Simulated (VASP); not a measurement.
# CsK3 (Pm-3m) in VASP: a series of runs, part 2 of 2

VASP 6.6.1.

### 3 Single point, PBEsol

This run uses another cell than the first one, of 80.15 Å³/atom.

Input file INCAR:

```
PREC = Accurate
ENCUT = 520
EDIFF = 1E-7
ISMEAR = 1
SIGMA = 0.1
LREAL = False
LASPH = True
NELM = 60
ALGO = Normal
ISIF = 2
LWAVE = False
LCHARG = False
GGA = PS
NBANDS = 26
```

Input file KPOINTS:

```
regular mesh
0
Gamma
  6 6 6
```

Input file POSCAR:

```
CsK3
1.0
    6.8440447512      0.0000000000      0.0000000000
    0.0000000000      6.8440447512      0.0000000000
    0.0000000000      0.0000000000      6.8440447512
Cs K
1 3
Direct
    0.0000000000      0.0000000000      0.0000000000
    0.0000000000      0.5000000000      0.5000000000
    0.5000000000      0.0000000000      0.5000000000
    0.5000000000      0.5000000000      0.0000000000
```

Potentials or basis: VASP PAW PBE potentials, release 64 (Cs_sv, K_sv).

Launch:

```sh
$ cat potpaw_PBE.64/Cs_sv/POTCAR potpaw_PBE.64/K_sv/POTCAR > POTCAR
$ mpirun -np 1 vasp_std > vasp.out
```

OUTCAR:

```text
PREC = Accurate
   ENCUT = 520
   EDIFF = 1E-7
   ISMEAR = 1
   LREAL = False
   LASPH = True
   NELM = 60
   ISIF = 2
   GGA = PS

 ion  position               nearest neighbor table
   1  0.000  0.000  0.000-
   2  0.000  0.500  0.500-
   3  0.500  0.000  0.500-
   4  0.500  0.500  0.000-

  LATTYP: Found a simple cubic cell.
 ALAT       =     6.8440447512

  Lattice vectors:

 A1 = (   6.8440447512,   0.0000000000,   0.0000000000)
 A2 = (   0.0000000000,   6.8440447512,   0.0000000000)
 A3 = (   0.0000000000,   0.0000000000,   6.8440447512)

Analysis of symmetry for initial positions (statically):
=====================================================================
 Subroutine PRICEL returns:
 Original cell was already a primitive cell.

 Routine SETGRP: Setting up the symmetry group for a
 simple cubic supercell.

 Subroutine GETGRP returns: Found 48 space group operations
[... 160 lines left out ...]
  ---------------------------------------------------
  free energy    TOTEN  =        -4.30327584 eV

  energy without entropy =       -4.29926671  energy(sigma->0) =       -4.30193946

 E-fermi :   0.0643     XC(G=0):  -5.7475

 val. band max:        0.0524036646   @ k =   0.5000   0.5000   0.3333
 cond. band min:       0.0690487269   @ k =   0.3333   0.3333   0.1667
 fundamental gap:      0.0166450623
 Fermi energy:         0.0642864854

 k-point     1 :       0.0000    0.0000    0.0000
  band No.  band energies     occupation
      1     -31.9331      2.00000
      2     -31.9306      2.00000
      3     -31.9306      2.00000
      4     -23.5269      2.00000
      5     -15.4918      2.00000
      6     -15.4918      2.00000
[... 569 lines left out ...]
     25       3.1250      0.00000
     26       3.1250      0.00000

------------------------ aborting loop because EDIFF is reached ----------------------------------------

  FORCE on cell =-STRESS in cart. coord.  units (eV):
  Direction    XX          YY          ZZ          XY          YZ          ZX
  --------------------------------------------------------------------------------------
  -------------------------------------------------------------------------------------
  Total       -0.0212016     -0.0212016     -0.0212016     -0.0000000     -0.0000000      0.0000000
  in kB       -0.1059595     -0.1059595     -0.1059595     -0.0000000     -0.0000000      0.0000000
  external PRESSURE =      -0.1059595 kB  Pullay stress =       0.0000000 kB

 VOLUME and BASIS-vectors are now :
 -----------------------------------------------------------------------------
  energy-cutoff  :      520.00
  volume of cell :      320.58
      direct lattice vectors                 reciprocal lattice vectors
     6.844044751  0.000000000  0.000000000     0.146112429  0.000000000  0.000000000
     0.000000000  6.844044751  0.000000000     0.000000000  0.146112429  0.000000000
     0.000000000  0.000000000  6.844044751     0.000000000  0.000000000  0.146112429

 POSITION                                       TOTAL-FORCE (eV/Angst)
 -----------------------------------------------------------------------------------
      0.00000      0.00000      0.00000         0.000000      0.000000      0.000000
      0.00000      3.42202      3.42202         0.000000      0.000000      0.000000
      3.42202      0.00000      3.42202         0.000000      0.000000      0.000000
      3.42202      3.42202      0.00000         0.000000      0.000000      0.000000
 -----------------------------------------------------------------------------------
    total drift:                                0.000000      0.000000      0.000000

  FREE ENERGIE OF THE ION-ELECTRON SYSTEM (eV)
  ---------------------------------------------------
  free  energy   TOTEN  =        -4.3032758374 eV

  energy  without entropy=       -4.2992667062  energy(sigma->0) =       -4.30193946
```

It took 3.6 min on 1 thread of Intel Xeon 6975P-C (Granite Rapids), shared host; peak memory 0.47 GiB.

What came out:

- Free energy: -4.3033 eV
- Pressure: 0.0 GPa
- Band gap on the k mesh: zero (bands 18 and 19 overlap by 0.69 eV)

Levels at points of the mesh, in eV from the Fermi level:
```csv
k point,band 16,band 17,band 18,band 19,band 20,band 21
"(0.00, 0.00, 0.00)",-10.39,-2.02,0.51,0.51,1.13,1.48
"(0.50, 0.00, 0.00)",-10.39,-1.10,-1.06,0.93,1.32,1.32
"(0.50, 0.50, 0.00)",-10.39,-0.44,-0.19,-0.18,-0.18,1.63
"(0.50, 0.50, 0.50)",-10.40,0.08,0.08,0.08,0.54,0.71
```

Caveat: the PAW data sets were made with another functional, which shifts forces and pressure a little; spin-orbit coupling is left out, which moves the levels of the heavy elements.

### 4 Single point, PBEsol

This run uses another cell than the first one, of 80.15 Å³/atom.

Input file INCAR:

```
SYSTEM = CsK3
PREC = Accurate ; ENCUT = 520
EDIFF = 1E-6 ; ISMEAR = 1
SIGMA = 0.1 ; LREAL = .False.
LASPH = .True. ; NELM = 80
ALGO = Normal ; ISIF = 2
LWAVE = .False. ; LCHARG = .False.
GGA = PS ; NBANDS = 26
```

Input file KPOINTS:

```
Automatic mesh
0
Gamma
  6 6 6
  0 0 0
```

POSCAR is that of step 3.

Launch:

```sh
$ cat potpaw_PBE.64/Cs_sv/POTCAR potpaw_PBE.64/K_sv/POTCAR > POTCAR
$ mpirun -np 1 vasp_std > vasp.out
```

It took 3.3 min on 1 thread of Intel Xeon 6975P-C (Granite Rapids), shared host; peak memory 0.47 GiB.

The run converged. Its results:

| Quantity | Value |
| --- | --- |
| Free energy | -4.3033 eV |
| Pressure | 0.0 GPa |
| Band gap on the k mesh | zero (bands 18 and 19 overlap by 0.69 eV) |

Levels at points of the mesh, in eV from the Fermi level:
```
           k point  band 14  band 15  band 16  band 17  band 18  band 19  band 20  band 21  band 22  band 23
(0.00, 0.00, 0.00)   -10.39   -10.39   -10.39    -2.02     0.51     0.51     1.13     1.48     1.48     1.48
(0.50, 0.00, 0.00)   -10.40   -10.39   -10.39    -1.10    -1.06     0.93     1.32     1.32     1.57     1.95
(0.50, 0.50, 0.00)   -10.40   -10.40   -10.39    -0.44    -0.19    -0.18    -0.18     1.63     1.63     2.07
(0.50, 0.50, 0.50)   -10.40   -10.40   -10.40     0.08     0.08     0.08     0.54     0.71     0.77     0.77
```

Caveat: the PAW data sets were made with another functional, which shifts forces and pressure a little; spin-orbit coupling is left out, which moves the levels of the heavy elements.

### 5 Single point, PBEsol

This run uses another cell than the first one, of 80.95 Å³/atom.

Input file INCAR:

```
SYSTEM = CsK3
  ALGO = Normal
  EDIFF = 1E-7
  ENCUT = 520
  GGA = PS
  ISIF = 2
  ISMEAR = 1
  LASPH = .TRUE.
  LCHARG = .FALSE.
  LREAL = .FALSE.
  LWAVE = .FALSE.
  NBANDS = 26
  NELM = 100
  PREC = Accurate
  SIGMA = 0.1
```

Input file KPOINTS:

```
k-points
0
G
  6 6 6
  0 0 0
```

Input file POSCAR:

```
CsK3
1.0
    6.8667826084      0.0000000000      0.0000000000
    0.0000000000      6.8667826084      0.0000000000
    0.0000000000      0.0000000000      6.8667826084
Cs K
1 3
Direct
    0.0000000000      0.0000000000      0.0000000000
    0.0000000000      0.5000000000      0.5000000000
    0.5000000000      0.0000000000      0.5000000000
    0.5000000000      0.5000000000      0.0000000000
```

Launch:

```sh
$ cat potpaw_PBE.64/Cs_sv/POTCAR potpaw_PBE.64/K_sv/POTCAR > POTCAR
$ mpirun -np 1 vasp_std > vasp.out
```

It took 3.7 min on 1 thread of Intel Xeon 6975P-C (Granite Rapids), shared host; peak memory 0.46 GiB.

Results (log left out):

| Item | Value |
| --- | --- |
| Free energy | -4.3030 eV |
| Pressure | 0.0 GPa |
| Band gap on the k mesh | zero (bands 18 and 19 overlap by 0.70 eV) |

Levels at points of the mesh, in eV from the Fermi level:
```tsv
k point	band 14	band 15	band 16	band 17	band 18	band 19	band 20	band 21	band 22	band 23
(0.00, 0.00, 0.00)	-10.40	-10.40	-10.40	-2.00	0.52	0.52	1.13	1.47	1.47	1.47
(0.50, 0.00, 0.00)	-10.40	-10.40	-10.40	-1.09	-1.05	0.94	1.32	1.32	1.57	1.94
(0.50, 0.50, 0.00)	-10.40	-10.40	-10.40	-0.44	-0.19	-0.18	-0.18	1.63	1.63	2.07
(0.50, 0.50, 0.50)	-10.40	-10.40	-10.40	0.08	0.08	0.08	0.53	0.70	0.76	0.76
```

Caveat: the PAW data sets were made with another functional, which shifts forces and pressure a little; spin-orbit coupling is left out, which moves the levels of the heavy elements.

### 6 Summary

```tsv
cell	gap on the mesh (eV)	pressure (GPa)
a = 6.821 Å, 4 atoms	none	0.0
a = 6.844 Å, 4 atoms	none	0.0
a = 6.867 Å, 4 atoms	none	0.0
```

Alike in all rows: task single point; level PBEsol; potentials or basis VASP PAW PBE potentials, release 64 (Cs_sv, K_sv); no spin polarisation; k mesh 6 × 6 × 6; cutoff (eV) 520; smearing methfessel-paxton 0.1 eV.

Caveats: the PAW data sets were made with another functional, which shifts forces and pressure a little; spin-orbit coupling is left out, which moves the levels of the heavy elements.

Absolute energies hang on the potentials; compare differences alone.
